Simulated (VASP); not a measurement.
All values below come from PBE GGA, VASP's PBE PAW potentials (set 64) (plane waves; VASP 6.6.1).

VASP ran on this input.

KPOINTS:
```
Automatic mesh
0
Monkhorst-Pack
2 2 2
0 0 0
```

### INCAR
```
SYSTEM = Pd32C
PREC = Normal
ENCUT = 400
EDIFF = 1E-5
NELM = 100
ALGO = Fast
LREAL = Auto
LASPH = .TRUE.
ISMEAR = 1
SIGMA = 0.1
GGA = PE
LMAXMIX = 4
LWAVE = .FALSE.
LCHARG = .FALSE.
NELMIN = 4
ISYM = 0
IBRION = 2
ISIF = 2
NSW = 60
EDIFFG = -0.03
```

POSCAR:
```
Pd32C
1
    7.8862452592    -0.0000000000    -0.0000000000
   -0.0000000000     7.8862452592     0.0000000000
    0.0000000000     0.0000000000     7.8862452592
Pd C
32 1
Direct
  0.5003920000   0.0016050000  -0.0016130000
  0.7500840000   0.2530300000   0.0030560000
  0.7471120000  -0.0022580000   0.2465410000
 -0.0004560000  -0.0036260000  -0.0003330000
  0.2511500000   0.2482920000   0.0013590000
  0.5007010000   0.4963290000   0.0004540000
  0.7481430000   0.7493450000  -0.0016690000
  0.2514890000  -0.0004590000   0.2473540000
  0.5003440000   0.2521620000   0.2485070000
  0.7478560000   0.4991360000   0.2533650000
  0.5036710000   0.0013290000   0.5031070000
  0.7526660000   0.2490590000   0.4968550000
  0.7511830000   0.0004460000   0.7489320000
 -0.0021200000   0.4992790000  -0.0002400000
  0.2482200000   0.7483940000  -0.0003260000
  0.0027800000   0.2506650000   0.2483300000
  0.2482880000   0.4996500000   0.2477280000
  0.4976970000   0.7501080000   0.2468170000
 -0.0001270000  -0.0010630000   0.5016020000
  0.2519030000   0.2514740000   0.5014590000
  0.4990250000   0.5012970000   0.4987650000
  0.7505610000   0.7486570000   0.4995770000
  0.2466180000  -0.0019850000   0.7536370000
  0.4979220000   0.2514770000   0.7511600000
  0.7517270000   0.4998080000   0.7507450000
 -0.0033400000   0.7467040000   0.2476780000
 -0.0026850000   0.4969160000   0.4971410000
  0.2504110000   0.7475920000   0.5034870000
  0.0014010000   0.2503160000   0.7515980000
  0.2481790000   0.5032910000   0.7526160000
  0.5017450000   0.7498480000   0.7526380000
  0.0018880000   0.7512360000   0.7531930000
  0.5010310000   0.2489660000   0.5004080000
```

POTCAR, in this order: Pd C (PBE.64 set). Program: vasp_std.

Output of the run:

File OSZICAR:
```
...
DAV:   1    -0.174589669457E+03   -0.76355E-01   -0.12588E+02  1552   0.223E+01    0.330E+00
RMM:   2    -0.174735068340E+03   -0.14540E+00   -0.15342E+00  1552   0.340E+00    0.209E+00
RMM:   3    -0.174792779071E+03   -0.57711E-01   -0.34842E-01  1552   0.151E+00    0.346E+00
RMM:   4    -0.174743555588E+03    0.49223E-01   -0.11784E-01  1552   0.863E-01    0.189E+00
RMM:   5    -0.174729607155E+03    0.13948E-01   -0.32622E-02  1552   0.451E-01    0.112E+00
RMM:   6    -0.174724083108E+03    0.55240E-02   -0.13449E-02  1552   0.285E-01    0.640E-01
RMM:   7    -0.174723938807E+03    0.14430E-03   -0.94931E-03  1562   0.225E-01    0.663E-01
RMM:   8    -0.174722135124E+03    0.18037E-02   -0.49138E-03  1552   0.169E-01    0.396E-01
RMM:   9    -0.174721333189E+03    0.80194E-03   -0.18406E-03  1552   0.102E-01    0.213E-01
RMM:  10    -0.174720874608E+03    0.45858E-03   -0.56368E-04  1552   0.588E-02    0.638E-02
RMM:  11    -0.174720913470E+03   -0.38862E-04   -0.14638E-04  1552   0.259E-02    0.105E-01
RMM:  12    -0.174720859706E+03    0.53764E-04   -0.10428E-04  1552   0.225E-02    0.524E-02
RMM:  13    -0.174720839983E+03    0.19723E-04   -0.34777E-05  1027   0.136E-02    0.219E-02
RMM:  14    -0.174720840847E+03   -0.86402E-06   -0.96655E-06   855   0.686E-03
   2 F= -.17472084E+03 E0= -.17472703E+03  d E =-.207535E+00
       N       E                     dE             d eps       ncg     rms          rms(c)
DAV:   1    -0.174720934278E+03   -0.94294E-04   -0.19944E-01  1632   0.886E-01    0.118E-01
RMM:   2    -0.174721176930E+03   -0.24265E-03   -0.25227E-03  1552   0.136E-01    0.859E-02
RMM:   3    -0.174721247261E+03   -0.70331E-04   -0.55932E-04  1552   0.598E-02    0.122E-01
RMM:   4    -0.174721189169E+03    0.58092E-04   -0.17632E-04  1552   0.333E-02    0.681E-02
RMM:   5    -0.174721169561E+03    0.19608E-04   -0.48402E-05  1366   0.175E-02    0.415E-02
RMM:   6    -0.174721162602E+03    0.69592E-05   -0.18765E-05   859   0.106E-02
   3 F= -.17472116E+03 E0= -.17472740E+03  d E =-.207857E+00
       N       E                     dE             d eps       ncg     rms          rms(c)
DAV:   1    -0.174738915510E+03   -0.17746E-01   -0.16854E+01  1552   0.815E+00    0.509E-01
RMM:   2    -0.174758604556E+03   -0.19689E-01   -0.18964E-01  1552   0.124E+00    0.695E-01
RMM:   3    -0.174759217760E+03   -0.61320E-03   -0.36603E-02  1552   0.490E-01    0.534E-01
RMM:   4    -0.174758674497E+03    0.54326E-03   -0.82658E-03  1552   0.227E-01    0.337E-01
RMM:   5    -0.174758173874E+03    0.50062E-03   -0.21406E-03  1553   0.118E-01    0.224E-01
RMM:   6    -0.174757936437E+03    0.23744E-03   -0.63099E-04  1552   0.622E-02    0.213E-01
RMM:   7    -0.174757662450E+03    0.27399E-03   -0.11340E-03  1552   0.746E-02    0.220E-01
RMM:   8    -0.174757458313E+03    0.20414E-03   -0.11849E-03  1567   0.788E-02    0.992E-02
RMM:   9    -0.174757441363E+03    0.16951E-04   -0.35736E-04  1552   0.470E-02    0.761E-02
RMM:  10    -0.174757372952E+03    0.68411E-04   -0.82449E-05  1543   0.227E-02    0.442E-02
RMM:  11    -0.174757356915E+03    0.16036E-04   -0.17227E-05   839   0.971E-03    0.285E-02
RMM:  12    -0.174757340972E+03    0.15944E-04   -0.29304E-05   855   0.114E-02    0.165E-02
RMM:  13    -0.174757338867E+03    0.21043E-05   -0.75056E-06   812   0.656E-03
   4 F= -.17475734E+03 E0= -.17476422E+03  d E =-.361763E-01
       N       E                     dE             d eps       ncg     rms          rms(c)
DAV:   1    -0.174757338914E+03    0.20575E-05   -0.48107E+00  1552   0.435E+00    0.275E-01
RMM:   2    -0.174762958983E+03   -0.56201E-02   -0.54338E-02  1552   0.665E-01    0.369E-01
RMM:   3    -0.174763153515E+03   -0.19453E-03   -0.10472E-02  1552   0.262E-01    0.288E-01
RMM:   4    -0.174763019478E+03    0.13404E-03   -0.23734E-03  1552   0.121E-01    0.190E-01
RMM:   5    -0.174762850583E+03    0.16890E-03   -0.61917E-04  1556   0.632E-02    0.119E-01
RMM:   6    -0.174762781238E+03    0.69345E-04   -0.18860E-04  1552   0.339E-02    0.114E-01
RMM:   7    -0.174762699945E+03    0.81294E-04   -0.33308E-04  1552   0.406E-02    0.111E-01
RMM:   8    -0.174762653755E+03    0.46189E-04   -0.31362E-04  1562   0.408E-02    0.566E-02
RMM:   9    -0.174762648005E+03    0.57499E-05   -0.99126E-05  1539   0.246E-02
   5 F= -.17476265E+03 E0= -.17476983E+03  d E =-.414854E-01
       N       E                     dE             d eps       ncg     rms          rms(c)
DAV:   1    -0.174762580244E+03    0.73511E-04   -0.38697E-02  1616   0.392E-01    0.394E-02
RMM:   2    -0.174762670711E+03   -0.90466E-04   -0.60184E-04  1552   0.649E-02    0.952E-02
RMM:   3    -0.174762619961E+03    0.50750E-04   -0.14427E-04  1548   0.310E-02    0.304E-02
RMM:   4    -0.174762624736E+03   -0.47758E-05   -0.39007E-05  1141   0.149E-02
   6 F= -.17476262E+03 E0= -.17476977E+03  d E =-.414621E-01
       N       E                     dE             d eps       ncg     rms          rms(c)
DAV:   1    -0.174764960435E+03   -0.23405E-02   -0.23889E+00  1552   0.309E+00    0.181E-01
RMM:   2    -0.174767526994E+03   -0.25666E-02   -0.25573E-02  1552   0.462E-01    0.206E-01
RMM:   3    -0.174767844423E+03   -0.31743E-03   -0.50127E-03  1552   0.180E-01    0.200E-01
RMM:   4    -0.174767759132E+03    0.85291E-04   -0.11172E-03  1556   0.823E-02    0.114E-01
RMM:   5    -0.174767699851E+03    0.59281E-04   -0.28968E-04  1548   0.433E-02    0.869E-02
RMM:   6    -0.174767665844E+03    0.34007E-04   -0.96588E-05  1548   0.240E-02    0.874E-02
RMM:   7    -0.174767615666E+03    0.50179E-04   -0.24419E-04  1574   0.344E-02    0.782E-02
RMM:   8    -0.174767599726E+03    0.15940E-04   -0.15643E-04  1548   0.295E-02    0.452E-02
RMM:   9    -0.174767592918E+03    0.68080E-05   -0.47810E-05  1304   0.170E-02
   7 F= -.17476759E+03 E0= -.17477496E+03  d E =-.496818E-02
       N       E                     dE             d eps       ncg     rms          rms(c)
DAV:   1    -0.174766221788E+03    0.13779E-02   -0.24316E+00  1552   0.312E+00    0.187E-01
RMM:   2    -0.174768873539E+03   -0.26518E-02   -0.26593E-02  1552   0.469E-01    0.218E-01
RMM:   3    -0.174769188596E+03   -0.31506E-03   -0.52666E-03  1552   0.185E-01    0.206E-01
RMM:   4    -0.174769110250E+03    0.78346E-04   -0.12192E-03  1554   0.859E-02    0.117E-01
RMM:   5    -0.174769045749E+03    0.64501E-04   -0.31872E-04  1550   0.455E-02    0.859E-02
RMM:   6    -0.174769013228E+03    0.32521E-04   -0.94950E-05  1550   0.239E-02    0.817E-02
RMM:   7    -0.174768969639E+03    0.43589E-04   -0.18553E-04  1552   0.302E-02    0.793E-02
RMM:   8    -0.174768949902E+03    0.19737E-04   -0.15853E-04  1548   0.292E-02    0.456E-02
RMM:   9    -0.174768945475E+03    0.44270E-05   -0.54628E-05  1419   0.180E-02
   8 F= -.17476895E+03 E0= -.17477645E+03  d E =-.632074E-02
       N       E                     dE             d eps       ncg     rms          rms(c)
DAV:   1    -0.174768943753E+03    0.61490E-05   -0.16474E-02  1616   0.257E-01    0.162E-02
RMM:   2    -0.174768964725E+03   -0.20972E-04   -0.15589E-04  1552   0.377E-02    0.348E-02
RMM:   3    -0.174768958538E+03    0.61869E-05   -0.31066E-05   863   0.145E-02    0.147E-02
RMM:   4    -0.174768957732E+03    0.80651E-06   -0.64809E-06   794   0.621E-03
   9 F= -.17476896E+03 E0= -.17477652E+03  d E =-.633300E-02
       N       E                     dE             d eps       ncg     rms          rms(c)
DAV:   1    -0.174769406409E+03   -0.44787E-03   -0.68701E-01  1552   0.166E+00    0.822E-02
RMM:   2    -0.174770091736E+03   -0.68533E-03   -0.70427E-03  1552   0.246E-01    0.688E-02
RMM:   3    -0.174770230856E+03   -0.13912E-03   -0.14023E-03  1552   0.952E-02    0.858E-02
RMM:   4    -0.174770214670E+03    0.16186E-04   -0.30079E-04  1560   0.423E-02    0.494E-02
RMM:   5    -0.174770205531E+03    0.91392E-05   -0.76228E-05  1540   0.218E-02
  10 F= -.17477021E+03 E0= -.17477769E+03  d E =-.124780E-02
```

File OUTCAR:
```
------------------------ aborting loop because EDIFF is reached ----------------------------------------
  FORCE on cell =-STRESS in cart. coord.  units (eV):
  Direction    XX          YY          ZZ          XY          YZ          ZX
  --------------------------------------------------------------------------------------
  Total        8.2694303      8.3164031      8.3325258     -0.0427749      0.0128438     -0.0011409
  in kB       27.0131566     27.1665992     27.2192662     -0.1397297      0.0419559     -0.0037269
  external PRESSURE =      27.1330073 kB  Pullay stress =       0.0000000 kB
  volume of cell :      490.47
      direct lattice vectors                 reciprocal lattice vectors
     7.886245259  0.000000000  0.000000000     0.126803056  0.000000000  0.000000000
     0.000000000  7.886245259  0.000000000     0.000000000  0.126803056  0.000000000
     0.000000000  0.000000000  7.886245259     0.000000000  0.000000000  0.126803056
 POSITION                                       TOTAL-FORCE (eV/Angst)
 -----------------------------------------------------------------------------------
      3.94289      7.87924      7.88141        -0.000242     -0.016115      0.011845
      5.92275      1.96983      0.00426         0.007291      0.000049     -0.005565
      5.93467      7.85454      1.94433         0.003150      0.013518      0.008481
      7.88393      7.88094      0.00378        -0.002452      0.018488     -0.003867
      1.96123      1.96868      0.00043        -0.000401     -0.001532      0.002474
      3.94082      3.94854      0.00148         0.007825      0.005074     -0.004575
      5.90763      5.90921      7.88383        -0.000135      0.002367      0.006484
      1.94808      7.85205      1.94595         0.003747      0.021024      0.006096
      3.93872      1.96701      1.92682         0.003005      0.002619     -0.005867
      5.93479      3.96570      1.94895        -0.001413     -0.007501      0.006886
      3.94202      7.83843      3.94932         0.002340     -0.009713     -0.007957
      5.96467      1.96528      3.93882        -0.007672      0.004136      0.010734
      5.94627      7.86329      5.94117        -0.021941     -0.003591     -0.007282
      7.88050      3.93810      0.00516         0.002284     -0.011697     -0.010362
      1.96950      5.91179      7.88623         0.014538     -0.012582      0.003320
      0.00333      1.96376      1.96445        -0.002989      0.009275     -0.007704
      1.94313      3.96648      1.94612         0.010714     -0.003176      0.008061
      3.93955      5.91452      1.96370         0.003076     -0.007635     -0.003740
      0.00390      7.87083      3.94032        -0.013390      0.006732      0.012739
      1.92555      1.96741      3.94701        -0.000691      0.004443     -0.008947
      3.94086      3.98875      3.94488        -0.003496      0.020546     -0.000748
      5.92135      5.91496      3.94356         0.007774     -0.011927      0.002206
      1.94409      7.85636      5.94528         0.008978      0.015335     -0.015866
      3.94579      1.97431      5.96210        -0.010363     -0.008703      0.004193
      5.94276      3.96212      5.93502        -0.010912     -0.001470      0.011597
      7.88123      5.91059      1.97216         0.006147     -0.001019      0.010258
      0.00245      3.94900      3.94086        -0.014265      0.000675      0.003698
      1.96067      5.91246      3.94685         0.007912     -0.007386     -0.003688
      0.00218      1.96814      5.92391        -0.011281      0.003771      0.006756
      1.94130      3.96749      5.94441         0.016007     -0.009342     -0.014243
      3.94447      5.91236      5.92507        -0.002797     -0.007973      0.001374
      7.88028      5.91099      5.91507         0.013662     -0.001343     -0.009032
      3.94588      1.97094      3.94509        -0.014009     -0.005347     -0.007761
 -----------------------------------------------------------------------------------
    total drift:                               -0.010346     -0.010887     -0.016010
  FREE ENERGIE OF THE ION-ELECTRON SYSTEM (eV)
  ---------------------------------------------------
  free  energy   TOTEN  =      -174.7702055311 eV

  energy  without entropy=     -174.7926682812  energy(sigma->0) =     -174.77769311

 reached required accuracy - stopping structural energy minimisation
```
(Selected blocks of OUTCAR.)

File CONTCAR:
```
Pd32C
   1.00000000000000
     7.8862452591999999    0.0000000000000000    0.0000000000000000
     0.0000000000000000    7.8862452591999999    0.0000000000000000
     0.0000000000000000    0.0000000000000000    7.8862452591999999
  Pd              C
    32     1
Direct
     0.4999705061308286    0.9991116653148058    0.9993863453302838
     0.7510230235702455    0.2497806412602968    0.0005407925758540
     0.7525345840979345    0.9959796207128017    0.2465465012100059
     0.9997058463210498    0.9993267591259972    0.0004790706601773
     0.2486898556499975    0.2496347686262764    0.0000549569688335
     0.4997080695712529    0.5006874644553522    0.0001871322427081
     0.7491055080661565    0.7493064790706869    0.9996937546945407
     0.2470222542771467    0.9956638512653724    0.2467518170604155
     0.4994411656516804    0.2494230285554016    0.2443266640903431
     0.7525497871603538    0.5028625185855268    0.2471328074497086
     0.4998595527770522    0.9939370854079961    0.5007855574597624
     0.7563384766390615    0.2492029814523633    0.4994546301956639
     0.7540050520925935    0.9970895878833954    0.7533580361321701
     0.9992716136241681    0.4993626540458004    0.0006541594302652
     0.2497389443883466    0.7496336688252517    0.9999985675362348
     0.0004219572282166    0.2490106475488974    0.2490983006685883
     0.2463946563732292    0.5029624085803210    0.2467736596066659
     0.4995464545778064    0.7499792474345444    0.2490036826686114
     0.0004951657594185    0.9980447691430003    0.4996451660531117
     0.2441662483953949    0.2494738556061686    0.5004930180569624
     0.4997135439594162    0.5057852575425692    0.5002226879679724
     0.7508451325549561    0.7500353324414600    0.5000554578856995
     0.2465169100261104    0.9962099622663819    0.7538798983384801
     0.5003387134435264    0.2503483704525251    0.7560120920623569
     0.7535606265719740    0.5024086743587357    0.7525785791389578
     0.9993636094308405    0.7494805589583707    0.2500757397153216
     0.0003105761516853    0.5007453682202136    0.4997130781076678
     0.2486184229804233    0.7497177069594907    0.5004723291419311
     0.0002760119758537    0.2495660201421004    0.7511697199657092
     0.2461631048855352    0.5030903380310535    0.7537688591958714
     0.5001709055622744    0.7497050817029333    0.7513169978636851
     0.9992435384775501    0.7495319944711084    0.7500484948431527
     0.5003491816279245    0.2499216315528012    0.5002494456822967
```

File OUTCAR:
```
 val. band max:        9.4014079388   @ k =  -0.2500  -0.2500   0.2500

 cond. band min:       9.4590800779   @ k =  -0.2500  -0.2500   0.2500


 Fermi energy:         9.4291278939

 k-point     1 :       0.2500    0.2500    0.2500
  band No.  band energies     occupation
      1      -3.1993      2.00000
      2       2.7320      2.00000
      3       2.8142      2.00000
      4       2.8156      2.00000
      5       3.2172      2.00000
      6       4.2334      2.00000
      7       4.2339      2.00000
      8       4.2867      2.00000
      9       4.4801      2.00000
     10       4.5385      2.00000
     11       4.5385      2.00000
     12       4.6108      2.00000
     13       4.6971      2.00000
     14       4.6981      2.00000
     15       4.7208      2.00000
     16       4.7610      2.00000
     17       4.7615      2.00000
     18       4.7818      2.00000
     19       4.8578      2.00000
     20       4.8596      2.00000
     21       4.9297      2.00000
     22       4.9529      2.00000
     23       4.9535      2.00000
     24       5.0242      2.00000
     25       5.1382      2.00000
     26       5.1388      2.00000
     27       5.1747      2.00000
     28       5.1881      2.00000
     29       5.1887      2.00000
     30       5.2215      2.00000
     31       5.2226      2.00000
     32       5.2228      2.00000
     33       5.2686      2.00000
     34       5.2896      2.00000
     35       5.2904      2.00000
     36       5.3009      2.00000
     37       5.3073      2.00000
     38       5.3084      2.00000
     39       5.4414      2.00000
     40       5.5044      2.00000
     41       5.5059      2.00000
     42       5.5457      2.00000
     43       5.5465      2.00000
     44       5.5885      2.00000
     45       5.5989      2.00000
     46       5.7062      2.00000
     47       5.7068      2.00000
     48       5.8592      2.00000
     49       5.9589      2.00000
     50       5.9599      2.00000
     51       6.0128      2.00000
...
```

At this cut-off the stress carries a Pulay error, which pulls relaxed volumes low.

The cell is a supercell with a defect, built from Pd (fcc): one C atom in an octahedral interstitial site, relaxed with the cell held fixed. It is a metal: the small gap between the printed band edges comes from the coarse k-mesh. The run is not spin-polarised, so no state with unpaired spins was tried.
